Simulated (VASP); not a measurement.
Computed with PBEsol GGA, VASP's PBE PAW potentials (set 64) (plane waves; VASP).

Gaps are without spin-orbit coupling.

Problem. Order these relaxed crystals by band gap, smallest first: Cd2SnO4, Pbam (55); SiO2, P4_2/mnm (136); CdTe, F-43m (216); WS2, R3m (160).

Solution. Cd2SnO4, Pbam (55) (0.44 eV), CdTe, F-43m (216) (0.66 eV), WS2, R3m (160) (1.27 eV), SiO2, P4_2/mnm (136) (5.32 eV)
